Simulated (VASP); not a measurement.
A convergence study with VASP on Ru (hcp): one setting is varied, all else stays as given below, so the limit is that of these other settings. The cell's lengths are 1 % over those of the tabulated start and one atom is moved, so it is off equilibrium.

```yaml
crystal:
  lattice:
    - [1.36855, -2.37040, 0.00000]
    - [1.36855, 2.37040, 0.00000]
    - [0.00000, 0.00000, 4.32280]
  atoms:
    - { symbol: Ru, position: [0.33333, 0.66667, 0.25000] }
    - { symbol: Ru, position: [0.68881, 0.35547, 0.75000] }
```

Method: PBE GGA, VASP's PBE PAW potentials (set 64) (plane waves; VASP). The tightest run used: 1000 eV cut-off, 17×17×10 Γ-centred mesh, first-order Methfessel-Paxton smearing of 0.10 eV, potentials Ru_pv.

```json
[
 {"setting": "ENCUT = 150", "E (eV/atom)": "-4.9828", "pressure (GPa)": "-677.43", "largest force (eV/Å)": "0.562", "plane waves": "124"},
 {"setting": "ENCUT = 200", "E (eV/atom)": "-8.8508", "pressure (GPa)": "-102.84", "largest force (eV/Å)": "0.328", "plane waves": "190"},
 {"setting": "ENCUT = 250", "E (eV/atom)": "-9.2154", "pressure (GPa)": "-11.42", "largest force (eV/Å)": "0.362", "plane waves": "265"},
 {"setting": "ENCUT = 300", "E (eV/atom)": "-9.2271", "pressure (GPa)": "-6.21", "largest force (eV/Å)": "0.362", "plane waves": "343"},
 {"setting": "ENCUT = 350", "E (eV/atom)": "-9.2183", "pressure (GPa)": "-7.25", "largest force (eV/Å)": "0.362", "plane waves": "430"},
 {"setting": "ENCUT = 400", "E (eV/atom)": "-9.2196", "pressure (GPa)": "-6.35", "largest force (eV/Å)": "0.362", "plane waves": "537"},
 {"setting": "ENCUT = 450", "E (eV/atom)": "-9.2205", "pressure (GPa)": "-5.58", "largest force (eV/Å)": "0.362", "plane waves": "638"},
 {"setting": "ENCUT = 500", "E (eV/atom)": "-9.2206", "pressure (GPa)": "-5.44", "largest force (eV/Å)": "0.362", "plane waves": "732"}
]
```

Question: These are the cheaper rows. Estimate the results at ENCUT = 1000, and how far the last row shown lies from them.

Answer: 
| quantity | tightest run | last row shown is off by |
|---|---|---|
| E (eV/atom) | -9.2205 | -0.0001 |
| pressure (GPa) | -5.37 | -0.08 |
| largest force (eV/Å) | 0.362 | 0.000 |

Left out are rungs that failed or repeat a setting and relaxations that didn't move; long series are thinned to 24 rows.

The compound is Ru in the hcp structure. The cell was not relaxed at this level, it is distorted from the ideal structure.
